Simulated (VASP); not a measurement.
Here is the system:

```
CELL_PARAMETERS angstrom
      4.07297    -2.34186     0.00000
      4.07297     2.34186     0.00000
      2.85826     0.00000     3.81417
ATOMIC_POSITIONS crystal
  Bi 0.23400 0.23400 0.23400
  Bi 0.77174 0.77174 0.76600
```

These are PBE GGA, VASP's PBE PAW potentials (set 64) (plane waves; VASP) values and carry that method's errors. Settings: 400 eV cut-off, 9×9×9 Γ-centred mesh, first-order Methfessel-Paxton smearing of 0.10 eV, potentials Bi_d.

Problem. What does the run give for the energy per atom (σ→0), largest force?

Solution. 
The energy per atom (σ→0) is -3873 meV/atom and the largest force comes out as 0.382 eV/Å.

The absolute energy has meaning only against runs of the same code, potentials and settings.

The compound is Bi in the a7 structure. The cell was not relaxed at this level.
